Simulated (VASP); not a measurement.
A 63-atom supercell of BN (zinc blende) holds Si on the B site with a neighbouring N vacancy in charge state -1. It is relaxed twice, with the total moment held at 1 and at 3 μB. These are HSE06 screened hybrid, VASP's PBE PAW potentials (set 64) (plane waves; VASP) values and carry that method's errors. Run with PREC = Normal, LREAL = Auto, ISYM = 0, NELECT = 253.0, EDIFF = 1E-5, 400 eV cut-off, 1×1×1 Γ-centred mesh, Gaussian smearing of 0.050 eV, potentials B N Si.

The cell is charged, with a uniform compensating background. The supercell is sampled at Γ alone, which is coarse: total energies, pressure and levels can be off, energies of defects by several tenths of an eV.

Task: Which spin state lies lower, and by how much?

Result: The state with 1 μB lies lower, by 1.59 eV.

The cell is a supercell with a defect, built from BN (zinc blende). The cell's shape and each state's atomic positions come from PBE relaxations; the HSE06 energies are single points at these geometries.
